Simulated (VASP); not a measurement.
All values below come from PBEsol GGA, VASP's PBE PAW potentials (set 64) (plane waves; VASP).

The input files of a VASP run:

POSCAR:
```
Al
4.4220150
  0.9999998959   0.0000000265   0.0000000000
 -0.4999998038   0.8660253512   0.0000000000
  0.0000000000   0.0000000000   3.1463270022
Al
2
Cartesian
  0.9999998959   0.0000000265   1.5731635011
  0.5000004960   0.2886748460   1.5731635011
```

**KPOINTS**
```
k-points along high-symmetry lines
30
Line-mode
Reciprocal
  0.000000   0.000000   0.000000 ! GAMMA
  0.500000   0.000000   0.000000 ! M

  0.500000   0.000000   0.000000 ! M
  0.333333   0.333333   0.000000 ! K

  0.333333   0.333333   0.000000 ! K
  0.000000   0.000000   0.000000 ! GAMMA
```

INCAR:
```
ALGO = Normal
EDIFF = 1E-7
ENCUT = 400
GGA = PS
ICHARG = 11
ISMEAR = 0
LASPH = .True.
LCHARG = .False.
LORBIT = 11
LREAL = .False.
LWAVE = .False.
NELM = 100
PREC = Accurate
SIGMA = 0.05
SYSTEM = Al
```

POTCAR, in this order: Al (PBE.64 set). Program: vasp_std. Read from the step before: CHGCAR.

The resulting files:

### OUTCAR
```
 ion  position               nearest neighbor table
   1  0.000  0.000  0.500-   2 2.55   2 2.55   2 2.55
   2  0.667  0.333  0.500-   1 2.55   1 2.55   1 2.55
  LATTYP: Found a hexagonal cell.
 ALAT       =     4.4220145398
 C/A-ratio  =     3.1463273296
 Subroutine PRICEL returns:
 Original cell was already a primitive cell.
 Subroutine GETGRP returns: Found 24 space group operations
The static configuration has the point symmetry D_3h.
 The point group associated with its full space group is D_6h.
The dynamic configuration has the point symmetry D_3h.
 Subroutine INISYM returns: Found 24 space group operations
   k-points           NKPTS =     90   k-points in BZ     NKDIM =     90   number of bands    NBANDS=      7
   number of dos      NEDOS =    301   number of ions     NIONS =      2
   total plane-waves  NPLWV =  86400
   dimension x,y,z NGX =    30 NGY =   30 NGZ =   96
   dimension x,y,z NGXF=    60 NGYF=   60 NGZF=  192
   ions per type =               2
   PREC   = accura    normal or accurate (medium, high low for compatibility)
   ISTART =      0    job   : 0-new  1-cont  2-samecut
   ICHARG =     11    charge: 1-file 2-atom 10-const
   ISPIN  =      1    spin polarized calculation?
   LNONCOLLINEAR =      F non collinear calculations
   LSORBIT =      F    spin-orbit coupling
   INIWAV =      1    electr: 0-lowe 1-rand  2-diag
   ENCUT  =  400.0 eV  29.40 Ry    5.42 a.u.   7.21  7.21 22.69*2*pi/ulx,y,z
   NELM   =    100;   NELMIN=  2; NELMDL= -5     # of ELM steps
   EDIFF  = 0.1E-06   stopping-criterion for ELM
   LREAL  =      F    real-space projection
   NLSPLINE    = F    spline interpolate recip. space projectors
   LMAXMIX     =    2 max onsite mixed and CHGCAR
   VOSKOWN=      0    Vosko Wilk Nusair interpolation
   EDIFFG = 0.1E-05   stopping-criterion for IOM
   NSW    =      0    number of steps for IOM
   NBLOCK =      1;   KBLOCK =      1    inner block; outer block
   IBRION =     -1    ionic relax: 0-MD 1-quasi-New 2-CG
   NFREE  =      0    steps in history (QN), initial steepest desc. (CG)
   ISIF   =      2    stress and relaxation
   ISYM   =      2    0-nonsym 1-usesym 2-fastsym
...
```

**OSZICAR**
```
       N       E                     dE             d eps       ncg     rms          rms(c)
DAV:   1     0.101454083300E+02    0.10145E+02   -0.13652E+03  1260   0.407E+02
DAV:   2    -0.502321750838E+01   -0.15169E+02   -0.14765E+02  1897   0.483E+01
DAV:   3    -0.548004454846E+01   -0.45683E+00   -0.45278E+00  1876   0.118E+01
DAV:   4    -0.548649897358E+01   -0.64544E-02   -0.64520E-02  2107   0.166E+00
DAV:   5    -0.548659983539E+01   -0.10086E-03   -0.10086E-03  2093   0.171E-01
DAV:   6    -0.548660187265E+01   -0.20373E-05   -0.20372E-05  2114   0.213E-02
DAV:   7    -0.548660192952E+01   -0.56872E-07   -0.57188E-07  2184   0.302E-03
   1 F= -.54866019E+01 E0= -.54857709E+01  d E =-.166214E-02
```

### OUTCAR
```
 val. band max:       -2.3261584173   @ k =   0.2759   0.0000   0.0000

 cond. band min:      -2.3192808188   @ k =   0.2069   0.2069   0.0000



 k-point     1 :       0.0000    0.0000    0.0000
  band No.  band energies     occupation
      1      -9.3707      2.00000
      2      -3.4430      2.00000
      3      -1.5512      0.00000
      4      -1.5512      0.00000
      5       0.6393      0.00000
      6       0.7152      0.00000
      7       1.5351      0.00000

 k-point     2 :       0.0172    0.0000    0.0000
  band No.  band energies     occupation
      1      -9.3680      2.00000
      2      -3.4403      2.00000
      3      -1.5799      0.00000
      4      -1.5569      0.00000
      5       0.6639      0.00000
      6       0.7182      0.00000
      7       1.5326      0.00000

 k-point     3 :       0.0345    0.0000    0.0000
  band No.  band energies     occupation
      1      -9.3597      2.00000
      2      -3.4323      2.00000
      3      -1.6618      0.00000
      4      -1.5738      0.00000
      5       0.7270      0.00000
      6       0.7318      0.00000
      7       1.5254      0.00000

 k-point     4 :       0.0517    0.0000    0.0000
  band No.  band energies     occupation
      1      -9.3461      2.00000
      2      -3.4188      2.00000
      3      -1.7869      0.00000
      4      -1.6011      0.00000
      5       0.7419      0.00000
      6       0.8254      0.00000
      7       1.5210      0.00000

 k-point     5 :       0.0690    0.0000    0.0000
  band No.  band energies     occupation
      1      -9.3269      2.00000
      2      -3.4001      2.00000
      3      -1.9438      0.00000
      4      -1.6376      0.00000
      5       0.7626      0.00000
      6       0.9180      0.00000
      7       1.5390      0.00000

 k-point     6 :       0.0862    0.0000    0.0000
  band No.  band energies     occupation
      1      -9.3023      2.00000
      2      -3.3759      2.00000
...
```

The density is held fixed in this step, so its total energy and stress have no physical meaning. The cell holds a wide vacuum, so values per volume refer to the whole cell.

The cell is a hypothetical flat honeycomb sheet of aluminium with vacuum, built from a generated structure. It is a metal: the printed "val. band max" and "cond. band min" are only the levels on either side of the Fermi level among the k-points of the path, not the edges of a gap.
